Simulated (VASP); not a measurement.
Computed with PBE GGA, VASP's PBE PAW potentials (set 64) (plane waves; VASP 6.6.1).

Input for VASP

File POSCAR:
```
NbC(110) slab
1
    3.1696792335     0.0000000000     0.0000000000
    0.0000000000     4.4826038027     0.0000000000
    0.0000000000     0.0000000000    30.8906928129
Nb C
10 10
Direct
  0.0000000000   0.0000000000   0.2748968562
  0.5000000000   0.5000000000   0.3171067006
  0.0000000000   0.0000000000   0.3708381370
  0.5000000000   0.5000000000   0.4235044032
  0.0000000000   0.0000000000   0.4749782612
  0.5000000000   0.5000000000   0.5250217388
  0.0000000000   0.0000000000   0.5764955968
  0.5000000000   0.5000000000   0.6291618630
  0.0000000000   0.0000000000   0.6828932994
  0.5000000000   0.5000000000   0.7251031438
  0.5000000000   0.0000000000   0.3192394768
  0.0000000000   0.5000000000   0.2685500694
  0.5000000000   0.0000000000   0.4224904760
  0.0000000000   0.5000000000   0.3718556351
  0.5000000000   0.0000000000   0.5257161947
  0.0000000000   0.5000000000   0.4742838053
  0.5000000000   0.0000000000   0.6281443649
  0.0000000000   0.5000000000   0.5775095240
  0.5000000000   0.0000000000   0.7314499306
  0.0000000000   0.5000000000   0.6807605232
```

KPOINTS:
```
Automatic mesh
0
Gamma
9 6 1
0 0 0
```

### INCAR
```
# general
SYSTEM  = NbC(110) slab
PREC    = Normal
ENCUT   = 450
LREAL   = Auto
LASPH   = .True.

# electronic loop
EDIFF   = 1E-6
NELM    = 100
NELMIN  = 4
ALGO    = Normal
LMAXMIX = 4

# smearing
ISMEAR  = 1
SIGMA   = 0.1

# functional
GGA     = PE

# output
LWAVE   = .False.
LCHARG  = .False.
LORBIT  = 11
LVHAR   = .True.

# other
LDIPOL  = .True.
IDIPOL  = 3
DIPOL   = 0.5 0.5 0.5
```

POTCAR, in this order: Nb_sv C (PBE.64 set). Program: vasp_std. Read from the step before: WAVECAR.

Estimate the energy per atom (σ→0), band gap (on the k-mesh).

```
Quantity                                                    Result
------------------------  ----------------------------------------
energy per atom (σ→0)                              -10.007 eV/atom
band gap (on the k-mesh)  none (metal, semimetal or under 0.01 eV)
```

### OSZICAR
```
       N       E                     dE             d eps       ncg     rms          rms(c)
DAV:   1    -0.200132727899E+03   -0.20013E+03   -0.23708E-03  6440   0.243E-01    0.988E-02
DAV:   2    -0.200142742024E+03   -0.10014E-01   -0.42937E-02  6480   0.885E-01    0.401E-01
DAV:   3    -0.200132106266E+03    0.10636E-01   -0.31154E-02  6296   0.762E-01    0.632E-02
DAV:   4    -0.200131964357E+03    0.14191E-03   -0.10190E-03  5784   0.133E-01    0.122E-02
DAV:   5    -0.200131971527E+03   -0.71701E-05   -0.11147E-04  5976   0.329E-02    0.370E-03
DAV:   6    -0.200131972360E+03   -0.83326E-06   -0.72648E-06  4576   0.985E-03
   1 F= -.20013197E+03 E0= -.20013103E+03  d E =-.281915E-02
```

The cell is a thin slab with vacuum, built from NbC (rock salt): (110) face.
